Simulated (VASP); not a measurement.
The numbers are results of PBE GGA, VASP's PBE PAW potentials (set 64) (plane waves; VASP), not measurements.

VASP input:

INCAR:
```
! general
SYSTEM  = WSe2
PREC    = Normal
ENCUT   = 400
LREAL   = .FALSE.
LASPH   = .TRUE.

! electronic loop
EDIFF   = 1E-5
NELM    = 100
NELMIN  = 4
ALGO    = Fast
LMAXMIX = 6

! smearing
ISMEAR  = 0
SIGMA   = 0.05

! functional
GGA     = PE

! ions
IBRION  = 2
NSW     = 20
ISIF    = 2
EDIFFG  = -0.03

! output
LWAVE   = .FALSE.
LCHARG  = .FALSE.
```

File KPOINTS:
```
Automatic mesh
0
Gamma
9 9 2
0 0 0
```

POSCAR:
```
WSe2
1
    3.3222301878     0.0000000000     0.0000000000
   -1.6611150939     2.8771354103     0.0000000000
    0.0000000000     0.0000000000    16.7677805322
W Se
1 2
Direct
  0.0000000000   0.0000000000   0.0000000000
  0.3333330000   0.6666670000   0.0997900000
  0.3333330000   0.6666670000   0.9002100000
```

POTCAR, in this order: W_sv Se (PBE.64 set). Program: vasp_std.

### Question
What does the run give for the energy per atom (σ→0)?

### Answer

```
Quantity                        Value
---------------------  --------------
energy per atom (σ→0)  -7.208 eV/atom
```

**OSZICAR**
```
...
RMM:  19    -0.216219862678E+02   -0.28474E-05   -0.83897E-07   334   0.604E-03
   1 F= -.21621986E+02 E0= -.21621986E+02  d E =-.216220E+02
       N       E                     dE             d eps       ncg     rms          rms(c)
DAV:   1    -0.216225753992E+02   -0.59198E-03   -0.57700E-02   975   0.117E+00    0.168E-01
RMM:   2    -0.216227474931E+02   -0.17209E-03   -0.24542E-03   807   0.255E-01    0.937E-02
RMM:   3    -0.216227753378E+02   -0.27845E-04   -0.30879E-04   759   0.102E-01    0.307E-02
RMM:   4    -0.216227775829E+02   -0.22451E-05   -0.60380E-05   691   0.481E-02
   2 F= -.21622778E+02 E0= -.21622778E+02  d E =-.791315E-03
```

The cell is a sheet with vacuum, built from a database entry that may be metastable or hypothetical.
